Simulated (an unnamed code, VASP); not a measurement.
# HfGe: VASP beside the unnamed code

One calculation is typed for both programs; each brings its own data sets. How far apart do they land? The cell is generated by rule, not measured, and may not be a known phase. The cell is taken from a series of runs on this material, whose earlier steps may have relaxed, scaled, displaced or heated it; both programs get it as it stands.

Main program and level: unnamed code; plane waves, with VASP 6.6.1 beside it; PBEsol.

The structure was built from a prototype and need not be the compound's stable phase.

### 1. Starting point

It takes space group Pm-3m (No. 221, cubic). The conventional cell has a = 3.306 Å, b = 3.306 Å, c = 3.306 Å, α = 90.00°, β = 90.00°, γ = 90.00°. Hf has 8 Ge at 2.86 Å nearest. Nearest to Ge lie 8 Hf at 2.86 Å. Farther neighbours are not listed.

Coordinates:

```cif
data_structure
_symmetry_space_group_name_H-M 'P 1'
_symmetry_Int_Tables_number 1
_cell_length_a 3.3060
_cell_length_b 3.3060
_cell_length_c 3.3060
_cell_angle_alpha 90.000
_cell_angle_beta 90.000
_cell_angle_gamma 90.000
_cell_volume 36.13
loop_
_atom_site_label
_atom_site_type_symbol
_atom_site_fract_x
_atom_site_fract_y
_atom_site_fract_z
_atom_site_occupancy
Hf1 Hf 0.00000 0.00000 0.00000 1
Ge2 Ge 0.50000 0.50000 0.50000 1
```

### 2. The unnamed code: zone-centre phonons, PBEsol

The unnamed code runs on its default PAW (the set named soft_2) files.

Second derivatives magnify differences that forces hide, and they need a tight electronic threshold.

input.yaml reads:

```yaml
crystal:
  lattice:
    - [3.3060226255, 0.0, 0.0]
    - [0.0, 3.3060226255, 0.0]
    - [0.0, 0.0, 3.3060226255]
  atoms:
    - { symbol: Hf, position: [0.0, 0.0, 0.0] }
    - { symbol: Ge, position: [0.5, 0.5, 0.5] }
kpoints:
  mp_grid: { grid: [16, 16, 16] }
hamiltonian:
  xc: pbesol
scf:
  occupations: { method: methfessel_paxton, width: 0.2 }
output:
  eigenvalues: true
phonons:
  method: dfpt
```

Launch:

```console
> dft run input.yaml --threads 4 --pin off --max-ram 7168MiB --backend cpu --events-out ev --progress --plain --runs-dir out
```

Numbers of over 12 decimals in the logs are rounded to 6 here.

The program printed:

```text
Engine: dft, x86_64-unknown-linux-gnu
Pseudopotentials: kind: paw
Pseudopotential: Hf, paw, valence charge 26, recommended cutoff 420 eV (normal), Hf.paw
Pseudopotential: Ge, paw, valence charge 14, recommended cutoff 420 eV (normal), Ge.paw
Functional definition: PBEsol
  exchange = pbesol_x
  correlation = pbesol_c
Crystal: 2 atoms, lattice volume = 36.134 Å³
Basis set: ecut = 420 eV, 739 PW (Γ), exchange–correlation on 48×48×48 points (8 copies of the dense FFT grid, shifted against one another)
Bands: 24, of which v1, the nominal top of the filled ones, is band 20 counted from 1 (19 counted from 0)
Symmetry: 48 space group operations
k-points: 405 of 4096 (irreducible under 8 space group operations, time reversal used)
Non-local potential: Hf, projectors of the file, l = 0: 3, l = 1: 2, l = 2: 2, l = 3: 3
Non-local potential: Ge, projectors of the file, l = 0: 2, l = 1: 2, l = 2: 3, l = 3: 1
PAW form: soft (Blöchl's): semilocal exchange-correlation on the pseudo side does not see the compensation charge
PAW frozen core: Hf, regenerated for the run's functional, and the local potential with it (the file was generated under x = pbe(κ = 0.804, μ = 0.219515), c = pbe(β = 0.066725))
PAW frozen core: Ge, regenerated for the run's functional, and the local potential with it (the file was generated under x = pbe(κ = 0.804, μ = 0.219515), c = pbe(β = 0.066725))
PAW one-centre angular grid: Hf, 590 points (default); XC on 64 Gauss nodes
PAW one-centre angular grid: Ge, 590 points (default); XC on 64 Gauss nodes
Initial density: superposition of atomic densities (neutral atoms: chi_scale 0, normalization atom), corrected by the library's trained network
Initial wavefunctions: pseudopotential atomic-orbital guess
Functional: x = pbesol(κ = 0.804, μ = 0.123457), c = pbesol(β = 0.046)
SCF iter   1: F=—  HF=-19852.197244 eV  |F-HF|=—  |Δ(HF+E_count)|=         —  Δρ=4.00e-3  dr2=4.01e-3  ethr=1.77e-3  ⟨swp⟩=4.0  Hψ=34321  notcnv=0
preconditioner: auto → Kerker (q_TF=auto, 2.775 Å⁻¹)  [metal: Δε(μ)=0.003 eV  Ē_g=19.385 eV  σ=0.200 eV  W_gap=0.01  n_scr=18 (ndim 8)  ℏωp=38.1 eV  f_vac=0.000  D(μ)=2.49/eV (n_scr^D=26)]
SCF iter   2: F=—  HF=-19852.197102 eV  |F-HF|=—  |Δ(HF+E_count)|=   1.42e-4  S|Δr|=    0.00e0  Δρ=2.28e-3  dr2=1.32e-3  ethr=1.00e-5  ⟨swp⟩=2.0  Hψ=19128  notcnv=0
SCF iter   3: F=—  HF=-19852.197117 eV  |F-HF|=—  |Δ(HF+E_count)|=   1.48e-5  S|Δr|=    0.00e0  Δρ=6.86e-4  dr2=1.41e-4  ethr=3.29e-6  ⟨swp⟩=2.9  Hψ=16398  notcnv=0
SCF iter   4: F=—  HF=-19852.197066 eV  |F-HF|=—  |Δ(HF+E_count)|=   5.09e-5  S|Δr|=    0.00e0  Δρ=1.46e-4  dr2=3.61e-6  ethr=3.51e-7  ⟨swp⟩=2.0  Hψ=16211  notcnv=0
SCF iter   5: F=—  HF=-19852.197069 eV  |F-HF|=—  |Δ(HF+E_count)|=   2.54e-6  S|Δr|=    0.00e0  Δρ=8.80e-5  dr2=1.50e-6  ethr=9.02e-9  ⟨swp⟩=2.0  Hψ=17940  notcnv=0
SCF iter   6: F=—  HF=-19852.197069 eV  |F-HF|=—  |Δ(HF+E_count)|=   2.92e-7  S|Δr|=    0.00e0  Δρ=3.22e-5  dr2=1.83e-7  ethr=3.74e-9  ⟨swp⟩=2.9  Hψ=18659  notcnv=0
SCF iter   7: F=—  HF=-19852.197069 eV  |F-HF|=—  |Δ(HF+E_count)|=   2.65e-8  S|Δr|=    0.00e0  Δρ=8.91e-6  dr2=1.58e-8  ethr=4.56e-10  ⟨swp⟩=3.0  Hψ=17879  notcnv=0
SCF iter   8: F=—  HF=-19852.197069 eV  |F-HF|=—  |Δ(HF+E_count)|=   5.30e-9  S|Δr|=    0.00e0  Δρ=1.77e-6  dr2=6.40e-10  ethr=3.96e-11  ⟨swp⟩=2.0  Hψ=17195  notcnv=0
SCF iter   9: F=—  HF=-19852.197069 eV  |F-HF|=—  |Δ(HF+E_count)|=  3.27e-11  S|Δr|=    0.00e0  Δρ=2.92e-7  dr2=2.49e-11  ethr=1.60e-12  ⟨swp⟩=2.1  Hψ=12607  notcnv=0
SCF iter  10: F=-19852.197069 eV  HF=-19852.197069 eV  |F-HF|=0.00e0  |Δ(HF+E_count)|=  1.09e-11  S|Δr|=    0.00e0  Δρ=3.57e-8  dr2=4.36e-13  ethr=1.00e-12  ⟨swp⟩=5.2  Hψ=43610  notcnv=0
SCF 1 converged in 10 iterations: F = -19852.197069 eV  dr2 = 4.36e-13
  greatest PAW one-centre occupation: 0.998 electrons in one spin orbital (limit 2), on the Ge atom at site 1 (counted from 0), in its partial waves of l = 2
DFPT response loops at Γ: preconditioner auto → Kerker (q_TF=auto, 2.775 Å⁻¹) (partly filled bands, converged f_vac=0.000); β = 1.00, the filter's whole step (`scf.mixing.beta` (0.50) is not read by the response loops under this deck's `scf.mixing.preconditioner`; to damp them name `kerker` or `kerker_dos`, under which they read `scf.mixing.beta`, and type it under 1.00, their step now; both keys bind the ground state too); Broyden in place of MSR1
SCF converged after 10 iterations
Stability not checked: this state was not tested for a lower state beside it, because cold or Methfessel-Paxton smearing, or corrected tetrahedra, fill the levels in a way that the test cannot read (fill_not_monotonic; see scf.lower_state_search)
Free energy (F): -19852.197069 eV
Harris-Foulkes:  -19852.197069 eV  (|F-HF|=0.00e0)
Internal energy: -19852.195746 eV  (E = F + TS)
E sigma→0 (E₀):  -19852.196738 eV
Entropy (-TS):   -0.001322 eV (-0.661 meV/atom)
Fermi energy:    18.226135 eV
--- Per-component energies (eV) ---
  E_band       = -17.859299
  E_kinetic    = 538.464157
  E_local      = -6996.331873  (includes V_loc(G=0)·N_el)
  E_nonlocal   = -819.316277
  E_hartree    = 3241.740039
  E_xc         = -374.259916
  E_vxc        = -332.846541  (∫ρ·V_xc dr)
  E_paw        = -8785.125901  (= ΣΔE_a)
  E_vpaw       = 1108.691018  (= ΣTr[D̂ρ^β])
  E_aug_tail   = 0.000189  (compensation charges beyond the density's cutoff)
  E_ewald      = -6659.535193
  E_core_change = 2.169028  (= ΣΔE_core)
  E_smearing   = -0.001322  (= −TS)
  E_closure    = 0.000000  (closes the sum)
  Σ components = -19852.197069   (vs F -19852.197069, Δ=0.00e0)
--- Band table (eV; the first three rows and the last of 405) ---
  k-point 0: bands = [... 16 lower, 6.4919, 16.6305, 16.6305, 20.2357, 20.2357, 20.2357, 21.9622, 21.9622]
  k-point 1: bands = [... 16 lower, 6.5576, 16.5481, 16.6597, 20.0112, 20.0112, 20.0236, 21.9742, 22.2179]
  k-point 2: bands = [... 16 lower, 6.7491, 16.2172, 16.7452, 19.5503, 19.5503, 19.7539, 22.0089, 22.7774]
  k-point 404: bands = [... 16 lower, 12.5417, 13.6775, 13.6775, 13.6775, 22.1383, 22.1383, 22.1383, 24.1319]
--- Phonons (Γ-DFPT): 2 representative perturbations + reference, on 405 of 4096 k-points (Σ response iterations 7) ---
  k mesh reduced under 8 symmetry operations, with k and −k counted as one. Each operation leaves every solved perturbation unchanged. A smaller set is not used because it would not reduce the number of displacements times k-points to solve
  ASR residual: 4.253e-5 → 0.000e0 eV/Å²; symmetrization residual: 2.165e-6 eV/Å²
  ASR residual per site (eV/Å²): 4.25e-5 8.84e-6
  Γ frequencies (cm⁻¹): 0.00 0.00 0.00 153.92 153.92 153.92
  non-analytic LO–TO correction: not included (Born effective charges unavailable; polar crystals: no LO–TO splitting at Γ)
```

Wall time 23 s (4 threads of Intel Xeon 6975P-C (Granite Rapids), shared host); peak memory 1.4 GiB.

In the SCF lines HF is the Harris–Foulkes energy and dr2 the Hartree energy of the density residual, in eV; the loop may stop once dr2 is under the threshold and the program's other checks hold. Hψ counts applications of the Hamiltonian.

### 3. VASP: zone-centre phonons, PBEsol

The same cell, functional, mesh and smearing now go to VASP, with its own data sets.

Lines of VASP's logs that name or quote its potential files are left out.

INCAR reads:

```
SYSTEM = HfGe
PREC = Accurate
ENCUT = 500
EDIFF = 1E-08
NELM = 120
ISMEAR = 1
SIGMA = 0.2
LREAL = .FALSE.
ALGO = Normal
GGA = PS
NBANDS = 18
LASPH = .TRUE.
LORBIT = 11
LWAVE = .FALSE.
LCHARG = .FALSE.
ISIF = 2
IBRION = 8
GGA_COMPAT = .FALSE.
KPAR = 2
```

POSCAR reads:

```
HfGe
1.0
    3.3060226255      0.0000000000      0.0000000000
    0.0000000000      3.3060226255      0.0000000000
    0.0000000000      0.0000000000      3.3060226255
Hf Ge
1 1
Direct
    0.0000000000      0.0000000000      0.0000000000
    0.5000000000      0.5000000000      0.5000000000
```

KPOINTS reads:

```
Automatic mesh
0
Gamma
16 16 16
0 0 0
```

PAW data sets: Hf_pv and Ge_d (PBE family, release 64).

Launch:

```console
> mpirun -np 2 vasp_std
```

The program printed:

```text
[banner, memory and clock lines left out]
running    2 mpi-ranks, on    1 nodes
 distrk:  each k-point on    1 cores,    2 groups
 distr:  one band on    1 cores,    1 groups

 POSCAR found type information on POSCAR HfGe
 POSCAR found :  2 types and       2 ions
|                                                                             |
|               ----> ADVICE to this user running VASP <----                  |
|                                                                             |
|     You enforced a specific xc type in the INCAR file but a different       |
|     [... a line on the potential file left out ...]
|     I HOPE YOU KNOW WHAT YOU ARE DOING!                                     |
|                                                                             |

 LDA part: xc-table for (Slater+PW92), standard interpolation
 POSCAR, INCAR and KPOINTS ok, starting setup
 FFT: planning ... GRIDC
 FFT: planning ... GRID_SOFT
 FFT: planning ... GRID
 WAVECAR not read
 entering main loop
       N       E                     dE             d eps       ncg     rms          rms(c)
DAV:   1     0.133159910907E+03    0.13316E+03   -0.12508E+04  6576   0.288E+03
DAV:   2    -0.355286659959E+01   -0.13671E+03   -0.13312E+03  6472   0.500E+02
DAV:   3    -0.165717602203E+02   -0.13019E+02   -0.12836E+02  7120   0.101E+02
DAV:   4    -0.168660159139E+02   -0.29426E+00   -0.29269E+00  7638   0.149E+01
DAV:   5    -0.168694809506E+02   -0.34650E-02   -0.34646E-02  7152   0.185E+00    0.406E+01
DAV:   6    -0.161953809682E+02    0.67410E+00   -0.20270E+00  8528   0.634E+00    0.261E+01
DAV:   7    -0.161293859265E+02    0.65995E-01   -0.31872E-01  7902   0.695E+00    0.420E+00
DAV:   8    -0.161242354393E+02    0.51505E-02   -0.12763E-02  7360   0.124E+00    0.671E-01
DAV:   9    -0.161234128247E+02    0.82261E-03   -0.51122E-03  7928   0.107E+00    0.260E-01
DAV:  10    -0.161233770551E+02    0.35770E-04   -0.24334E-04  7596   0.153E-01    0.119E-01
DAV:  11    -0.161233772902E+02   -0.23502E-06   -0.10617E-05  7932   0.239E-02    0.156E-02
DAV:  12    -0.161233772997E+02   -0.95538E-08   -0.41897E-07  6574   0.496E-03    0.716E-03
DAV:  13    -0.161233772530E+02    0.46694E-07   -0.12088E-07  7688   0.372E-03    0.775E-04
DAV:  14    -0.161233772702E+02   -0.17134E-07   -0.37570E-09  3414   0.616E-04    0.334E-04
DAV:  15    -0.161233772727E+02   -0.25730E-08   -0.41195E-10  3266   0.231E-04
   1 F= -.16123377E+02 E0= -.16122937E+02  d E =-.131933E-02
 Linear response reoptimize wavefunctions to high precision
DAV:   1    -0.161233772716E+02    0.11505E-08   -0.83184E-11  3300   0.136E-04
DAV:   2    -0.161233772716E+02   -0.54570E-11   -0.16082E-11  3194   0.453E-05
 Linear response DOF=           2
 Linear response progress:
  Degree of freedom:   1/  2
       N       E                     dE             d eps       ncg     rms          rms(c)
RMM:   1    -0.208963725470E+00   -0.20896E+00    0.50379E+00 20344   0.968E+00
RMM:   2    -0.216408401443E+00   -0.74447E-02   -0.46375E-02 26771   0.130E+00    0.442E-01
RMM:   3    -0.216191143869E+00    0.21726E-03   -0.30056E-03 30425   0.265E-01    0.147E-01
RMM:   4    -0.215903546926E+00    0.28760E-03   -0.35802E-04 30783   0.880E-02    0.119E-01
RMM:   5    -0.215612719149E+00    0.29083E-03   -0.86621E-05 30447   0.476E-02    0.132E-02
RMM:   6    -0.215594953452E+00    0.17766E-04   -0.25502E-05 30346   0.143E-02    0.162E-02
RMM:   7    -0.215596774016E+00   -0.18206E-05   -0.73570E-06 31156   0.626E-03    0.106E-02
RMM:   8    -0.215601770743E+00   -0.49967E-05   -0.24965E-05 32024   0.267E-03    0.382E-03
RMM:   9    -0.215604761416E+00   -0.29907E-05   -0.29952E-05 31719   0.145E-03    0.460E-04
RMM:  10    -0.215604490878E+00    0.27054E-06   -0.24560E-05 31902   0.860E-04    0.792E-04
RMM:  11    -0.215604576039E+00   -0.85161E-07   -0.16538E-05 32053   0.528E-04    0.124E-03
RMM:  12    -0.215603760748E+00    0.81529E-06   -0.10155E-05 32234   0.384E-04    0.256E-03
RMM:  13    -0.215604845427E+00   -0.10847E-05   -0.65829E-06 31787   0.267E-04    0.152E-03
RMM:  14    -0.215605948121E+00   -0.11027E-05   -0.39458E-06 32241   0.202E-04    0.353E-04
RMM:  15    -0.215606176927E+00   -0.22881E-06   -0.22834E-06 32247   0.128E-04    0.167E-04
RMM:  16    -0.215606638065E+00   -0.46114E-06   -0.13826E-06 32145   0.103E-04    0.281E-04
RMM:  17    -0.215606581674E+00    0.56391E-07   -0.82641E-07 30006   0.734E-05    0.176E-04
RMM:  18    -0.215606524687E+00    0.56988E-07   -0.52197E-07 30110   0.594E-05    0.771E-05
RMM:  19    -0.215606484644E+00    0.40042E-07   -0.35137E-07 28687   0.514E-05    0.135E-05
RMM:  20    -0.215606468848E+00    0.15796E-07   -0.21717E-07 26430   0.454E-05    0.141E-05
RMM:  21    -0.215606475688E+00   -0.68394E-08   -0.11973E-07 21276   0.419E-05    0.102E-05
RMM:  22    -0.215606487119E+00   -0.11432E-07   -0.55721E-08 24235   0.401E-05    0.132E-06
RMM:  23    -0.215606483793E+00    0.33267E-08   -0.82423E-09 19070   0.383E-05    0.599E-06
 first order change of Fermi-energy   0.51049E-03
 force on displaced ion       1 direction 1 :  -4.449  -0.000   0.000
 Linear response progress:
  Degree of freedom:   2/  2
       N       E                     dE             d eps       ncg     rms          rms(c)
RMM:   1    -0.185871583284E+00   -0.18587E+00    0.89553E+00 16722   0.527E+01
RMM:   2    -0.193699784537E+00   -0.78282E-02   -0.93309E-03 25637   0.693E-01    0.258E-01
RMM:   3    -0.193816904458E+00   -0.11712E-03   -0.61002E-04 26260   0.176E-01    0.141E-01
RMM:   4    -0.194068147131E+00   -0.25124E-03   -0.12497E-04 27401   0.741E-02    0.122E-02
RMM:   5    -0.194035876637E+00    0.32270E-04   -0.11835E-05 27505   0.235E-02    0.618E-03
RMM:   6    -0.194039105869E+00   -0.32292E-05   -0.19419E-06 28889   0.884E-03    0.167E-03
RMM:   7    -0.194030256988E+00    0.88489E-05   -0.31262E-07 27961   0.313E-03    0.620E-04
RMM:   8    -0.194031684901E+00   -0.14279E-05   -0.42597E-08 28429   0.128E-03    0.144E-04
RMM:   9    -0.194031537427E+00    0.14747E-06    0.94247E-09 28387   0.545E-04    0.676E-05
RMM:  10    -0.194031817751E+00   -0.28032E-06   -0.45841E-09 29155   0.282E-04    0.116E-05
RMM:  11    -0.194031660645E+00    0.15711E-06   -0.73208E-09 28088   0.153E-04    0.123E-05
RMM:  12    -0.194031700030E+00   -0.39385E-07   -0.11127E-08 28672   0.950E-05    0.490E-06
RMM:  13    -0.194031691500E+00    0.85304E-08   -0.77633E-09 27292   0.681E-05    0.478E-06
 first order change of Fermi-energy   0.10157E-03
 force on displaced ion       2 direction 1 :  -4.535   0.000  -0.000
 Linear response finished
```

(Part 1 of 2 ends here.)

[Lines on the potential files, build, host, timing and source positions are cut from VASP's logs without a mark.]

[Logs are printed without paths, hosts, clocks, repeated set-up lines and the standing remarks that a program may print on its own settings, such as how far it seeks lower states.]

[Hosts, paths, dates, database ids (printed as entryN), source tags and the programs' standing remarks are cut or masked in the printed files.]

[VASP runs that did not converge can be left out without a line of their own.]
